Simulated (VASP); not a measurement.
Data:

```xyz
2
Lattice="0.0000 3.0312 3.0312 3.0312 0.0000 3.0312 3.0312 3.0312 0.0000" Properties=species:S:1:pos:R:3 pbc="T T T"
Sr     0.0000     0.0000     0.0000
S      3.0312     3.0312     3.0312
```

All values below come from PBE GGA, VASP's PBE PAW potentials (set 64) (plane waves; VASP). Numerical set-up: 400 eV cut-off, 7×7×7 Γ-centred mesh, Gaussian smearing of 0.050 eV, potentials Sr_sv S.

Q: Estimate the energy per atom (σ→0).

A: 
energy per atom (σ→0): -5.030 eV/atom

The absolute energy has meaning only against runs of the same code, potentials and settings.

The compound is SrS in the rock salt structure. It was relaxed first. The start is the result of an earlier pass.
